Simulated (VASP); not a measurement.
Output of a VASP run:

### OUTCAR
```
 ion  position               nearest neighbor table
   1  0.000  0.000  0.000-   2 2.53   3 2.53   3 2.53   2 2.53   3 2.53   2 2.53
   2  0.333  0.667  0.251-   1 2.53   1 2.53   1 2.53
   3  0.667  0.333  0.749-   1 2.53   1 2.53   1 2.53
  LATTYP: Found a hexagonal cell.
 ALAT       =     3.5999259839
 C/A-ratio  =     1.5994370308
 Subroutine PRICEL returns:
 Original cell was already a primitive cell.
 Subroutine GETGRP returns: Found 12 space group operations
The static configuration has the point symmetry D_3d.
The dynamic configuration has the point symmetry D_3d.
 Subroutine INISYM returns: Found 12 space group operations
 Subroutine IBZKPT returns following result:
 Found     28 irreducible k-points:

 Following reciprocal coordinates:
            Coordinates               Weight
  0.000000  0.000000  0.000000      1.000000
  0.142857  0.000000  0.000000      6.000000
  0.285714 -0.000000  0.000000      6.000000
  0.428571 -0.000000  0.000000      6.000000
  0.142857  0.142857  0.000000      6.000000
  0.285714  0.142857  0.000000     12.000000
  0.428571  0.142857  0.000000      6.000000
  0.285714  0.285714  0.000000      6.000000
  0.000000  0.000000  0.250000      2.000000
  0.142857  0.000000  0.250000      6.000000
  0.000000  0.142857  0.250000      6.000000
  0.285714 -0.000000  0.250000      6.000000
 -0.000000  0.285714  0.250000      6.000000
  0.428571 -0.000000  0.250000      6.000000
 -0.000000  0.428571  0.250000      6.000000
  0.142857  0.142857  0.250000     12.000000
  0.285714  0.142857  0.250000     12.000000
 -0.142857  0.428571  0.250000     12.000000
  0.428571  0.142857  0.250000     12.000000
  0.285714  0.285714  0.250000     12.000000
  0.000000  0.000000  0.500000      1.000000
  0.142857  0.000000  0.500000      6.000000
  0.285714 -0.000000  0.500000      6.000000
  0.428571 -0.000000  0.500000      6.000000
  0.142857  0.142857  0.500000      6.000000
  0.285714  0.142857  0.500000     12.000000
  0.428571  0.142857  0.500000      6.000000
  0.285714  0.285714  0.500000      6.000000
   k-points           NKPTS =     28   k-points in BZ     NKDIM =     28   number of bands    NBANDS=     16
   number of dos      NEDOS =    301   number of ions     NIONS =      3
   total plane-waves  NPLWV =  37632
   dimension x,y,z NGX =    28 NGY =   28 NGZ =   48
   dimension x,y,z NGXF=    56 NGYF=   56 NGZF=   96
   ions per type =               1   2
   PREC   = accura    normal or accurate (medium, high low for compatibility)
   ISTART =      0    job   : 0-new  1-cont  2-samecut
   ICHARG =      2    charge: 1-file 2-atom 10-const
   ISPIN  =      1    spin polarized calculation?
   LNONCOLLINEAR =      F non collinear calculations
   LSORBIT =      F    spin-orbit coupling
   INIWAV =      1    electr: 0-lowe 1-rand  2-diag
   ENCUT  =  520.0 eV  38.22 Ry    6.18 a.u.   6.69  6.69 10.71*2*pi/ulx,y,z
   NELM   =    100;   NELMIN=  2; NELMDL= -5     # of ELM steps
   EDIFF  = 0.1E-06   stopping-criterion for ELM
   LREAL  =      F    real-space projection
   NLSPLINE    = F    spline interpolate recip. space projectors
   LMAXMIX     =    4 max onsite mixed and CHGCAR
   VOSKOWN=      0    Vosko Wilk Nusair interpolation
   EDIFFG = -.1E-01   stopping-criterion for IOM
   NSW    =     30    number of steps for IOM
   NBLOCK =      1;   KBLOCK =     30    inner block; outer block
   IBRION =      2    ionic relax: 0-MD 1-quasi-New 2-CG
   NFREE  =      1    steps in history (QN), initial steepest desc. (CG)
   ISIF   =      4    stress and relaxation
   ISYM   =      2    0-nonsym 1-usesym 2-fastsym
   TEIN   =    0.0    initial temperature
   TEBEG  =    0.0;   TEEND  =   0.0 temperature during run
   SMASS  =  -3.00    Nose mass-parameter (am)
   PSTRESS=    0.0 pullay stress
   NELECT =      24.0000    total number of electrons
   EFERMI =   0.00;   METHOD = LEGACY
   ISMEAR =     0;   SIGMA  =   0.05  broadening in eV -4-tet -1-fermi 0-gaus
...
```

OSZICAR:
```
...
       N       E                     dE             d eps       ncg     rms          rms(c)
DAV:   1    -0.163151321476E+02   -0.10393E-01   -0.98113E-01   896   0.538E+00    0.706E-01
DAV:   2    -0.163163150049E+02   -0.11829E-02   -0.40493E-02  1024   0.127E+00    0.321E-01
DAV:   3    -0.163160918974E+02    0.22311E-03   -0.11372E-03  1440   0.225E-01    0.196E-01
DAV:   4    -0.163160238422E+02    0.68055E-04   -0.63514E-04  1080   0.157E-01    0.328E-02
DAV:   5    -0.163160180402E+02    0.58020E-05   -0.58115E-05  1104   0.507E-02    0.227E-02
DAV:   6    -0.163160166434E+02    0.13968E-05   -0.18046E-05  1080   0.251E-02    0.108E-02
DAV:   7    -0.163160162609E+02    0.38248E-06   -0.29464E-06  1136   0.109E-02    0.285E-03
DAV:   8    -0.163160162679E+02   -0.69572E-08   -0.55935E-08   632   0.197E-03
   2 F= -.16316016E+02 E0= -.16316016E+02  d E =-.112772E-01
       N       E                     dE             d eps       ncg     rms          rms(c)
DAV:   1    -0.163182461306E+02   -0.22299E-02   -0.73697E-01   896   0.467E+00    0.614E-01
DAV:   2    -0.163192052439E+02   -0.95911E-03   -0.30893E-02  1040   0.111E+00    0.274E-01
DAV:   3    -0.163190384943E+02    0.16675E-03   -0.82535E-04  1424   0.192E-01    0.166E-01
DAV:   4    -0.163189855022E+02    0.52992E-04   -0.49173E-04  1080   0.137E-01    0.285E-02
DAV:   5    -0.163189810947E+02    0.44075E-05   -0.45305E-05  1080   0.446E-02    0.194E-02
DAV:   6    -0.163189799269E+02    0.11678E-05   -0.14537E-05  1056   0.223E-02    0.948E-03
DAV:   7    -0.163189796169E+02    0.31000E-06   -0.23058E-06  1112   0.967E-03    0.243E-03
DAV:   8    -0.163189796232E+02   -0.63335E-08   -0.45087E-08   592   0.175E-03
   3 F= -.16318980E+02 E0= -.16318980E+02  d E =-.142405E-01
       N       E                     dE             d eps       ncg     rms          rms(c)
DAV:   1    -0.163250510045E+02   -0.60714E-02   -0.28187E-01   896   0.427E+00    0.427E-01
DAV:   2    -0.163209829355E+02    0.40681E-02   -0.18205E-02  1112   0.889E-01    0.224E-01
DAV:   3    -0.163203964300E+02    0.58651E-03   -0.13703E-03  1216   0.258E-01    0.906E-02
DAV:   4    -0.163202367677E+02    0.15966E-03   -0.37447E-04  1216   0.144E-01    0.306E-02
DAV:   5    -0.163202328942E+02    0.38734E-05   -0.42674E-05  1144   0.441E-02    0.131E-02
DAV:   6    -0.163202337138E+02   -0.81951E-06   -0.43166E-06  1160   0.135E-02    0.608E-03
DAV:   7    -0.163202340916E+02   -0.37788E-06   -0.11267E-06  1136   0.704E-03    0.201E-03
DAV:   8    -0.163202341595E+02   -0.67823E-07   -0.64720E-08   584   0.212E-03
   4 F= -.16320234E+02 E0= -.16320234E+02  d E =-.125454E-02
       N       E                     dE             d eps       ncg     rms          rms(c)
DAV:   1    -0.163221665171E+02   -0.19324E-02   -0.10432E-01   896   0.259E+00    0.260E-01
DAV:   2    -0.163206664884E+02    0.15000E-02   -0.67060E-03  1080   0.541E-01    0.136E-01
DAV:   3    -0.163204496671E+02    0.21682E-03   -0.51309E-04  1232   0.157E-01    0.552E-02
DAV:   4    -0.163203906885E+02    0.58979E-04   -0.13806E-04  1216   0.872E-02    0.185E-02
DAV:   5    -0.163203892391E+02    0.14494E-05   -0.16032E-05  1152   0.268E-02    0.797E-03
DAV:   6    -0.163203895450E+02   -0.30590E-06   -0.16805E-06  1152   0.842E-03    0.367E-03
DAV:   7    -0.163203896760E+02   -0.13101E-06   -0.41007E-07  1024   0.427E-03    0.124E-03
DAV:   8    -0.163203897039E+02   -0.27886E-07   -0.24637E-08   528   0.130E-03
   5 F= -.16320390E+02 E0= -.16320390E+02  d E =-.141008E-02
```

**OUTCAR**
```
------------------------ aborting loop because EDIFF is reached ----------------------------------------
  FORCE on cell =-STRESS in cart. coord.  units (eV):
  Direction    XX          YY          ZZ          XY          YZ          ZX
  --------------------------------------------------------------------------------------
  Total        0.2936799      0.2936799      0.3163864      0.0000000      0.0000000      0.0000000
  in kB        7.2812557      7.2812558      7.8442234      0.0000000      0.0000000      0.0000000
  external PRESSURE =       7.4689116 kB  Pullay stress =       0.0000000 kB
  volume of cell :       64.62
      direct lattice vectors                 reciprocal lattice vectors
     1.811097376 -3.136912697  0.000000000     0.276075713 -0.159392386  0.000000000
     1.811097376  3.136912697  0.000000000     0.276075713  0.159392386 -0.000000000
    -0.000000000  0.000000000  5.687275448    -0.000000000  0.000000000  0.175831118
 POSITION                                       TOTAL-FORCE (eV/Angst)
 -----------------------------------------------------------------------------------
      0.00000     -0.00000      0.00000        -0.000000     -0.000000      0.000000
      1.81110      1.04564      1.46536         0.000000      0.000000     -0.003524
      1.81110     -1.04564      4.22192        -0.000000     -0.000000      0.003524
 -----------------------------------------------------------------------------------
    total drift:                                0.000000      0.000000      0.000000
  FREE ENERGIE OF THE ION-ELECTRON SYSTEM (eV)
  ---------------------------------------------------
  free  energy   TOTEN  =       -16.3203897039 eV

  energy  without entropy=      -16.3203897039  energy(sigma->0) =      -16.32038970

 reached required accuracy - stopping structural energy minimisation
```
(Selected blocks of OUTCAR.)

**POSCAR**
```
ZrS2
1
    1.7999629826    -3.1176273592     0.0000000000
    1.7999629826     3.1176273592     0.0000000000
    0.0000000000     0.0000000000     5.7578549269
Zr S
1 2
Direct
  0.0000000000   0.0000000000   0.0000000000
  0.3333330000   0.6666670000   0.2511385672
  0.6666670000   0.3333330000   0.7488614328
```

Problem. Reconstruct the remaining input files.

Solution. This is not unique; one that fits is the input of the run itself, vdW-DF-cx, plane waves, VASP's PBE PAW potentials (set 64).

INCAR:
```
AGGAC=0.0
ALGO=Normal
EDIFF=1E-7
EDIFFG=-0.01
ENCUT=520
GGA=CX
IBRION=2
ISIF=4
ISMEAR=0
LASPH=T
LCHARG=F
LMAXMIX=4
LREAL=F
LUSE_VDW=T
LWAVE=F
NELM=100
NSW=30
PREC=Accurate
SIGMA=0.05
SYSTEM=ZrS2
```

File KPOINTS:
```
Automatic mesh
0
Gamma
7 7 4
0 0 0
```

POTCAR, in this order: Zr_sv S (PBE.64 set). Program: vasp_std.

The compound is ZrS2 in the 1T layered structure. This cell is one point of a volume scan, at 0.97 of the reference volume. Symmetry was kept, so distortions that lower it aren't found.
